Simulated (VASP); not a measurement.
A VASP 6.6.1 single-point calculation on Li₂S

INCAR

```
NELM = 53
LWAVE = .FALSE.
EDIFF = 1E-7
NBANDS = 13
GGA = PE
LCHARG = .FALSE.
IBRION = -1
ENCUT = 520
NSW = 0
LREAL = .FALSE.
SIGMA = 0.02
ISMEAR = -5
LASPH = .TRUE.
PREC = Accurate
ISIF = 2
```

KPOINTS

```
KPOINTS created by Atomic Simulation Environment
0
Gamma
2 1 1
0 0 0
```

POSCAR

```
S  Li
 1.0000000000000000
    -0.0755425616250000    2.8452942236749998    2.8452942236756638
     2.8452942236749998   -0.0755425616250000    2.8452942236756638
     2.7697516620000000    2.7697516620000000   -0.0000000000486725
 S   Li
   1   2
Cartesian
  0.0000000000000000  0.0000000000000000 -0.0000000000000000
  1.3848758310126450  1.3848758310126450  1.4391243586867906
  4.1546274930373563  4.1546274930373563  4.2514640886158661
```

The recommended PBE PAW datasets give the neutral cell 12 valence electrons.

Command

```
mpirun -np 1 vasp_std
```

**Question.** How does this run end, and what does it give?

**Answer.** VASP stopped before the first electronic step.

Standard output (part)

```
POSCAR found type information on POSCAR S Li
 POSCAR found :  2 types and       3 ions
 LDA part: xc-table for (Slater+PW92), standard interpolation
|     Your reciprocal lattice and k-lattice belong to different lattice       |
|     classes:                                                                |
|        The reciprocal lattice is face-centered orthorhombic,                |
|        whereas your k-lattice is base-centered monoclinic.                  |
|     Results are often still useful ...                                      |
|     EEEEEEE  RRRRRR   RRRRRR   OOOOOOO  RRRRRR      ###     ###     ###     |
|     E        R     R  R     R  O     O  R     R     ###     ###     ###     |
|     E        R     R  R     R  O     O  R     R     ###     ###     ###     |
|     EEEEE    RRRRRR   RRRRRR   O     O  RRRRRR       #       #       #      |
|     E        R    R   R    R   O     O  R    R      ###     ###     ###     |
|     EEEEEEE  R     R  R     R  OOOOOOO  R     R     ###     ###     ###     |
|     IBZKPT: tetrahedron method fails for NKPT<4. NKPT = 2                   |
|       ---->  I REFUSE TO CONTINUE WITH THIS SICK JOB ... BYE!!! <----       |
```

The fault: tetrahedra on too few k points.

Cost: the VASP run behind this (3 atoms in its input) lasted 0.9 s of wall time on one MPI rank of Intel Xeon Platinum 8488C. The host was shared with other jobs.
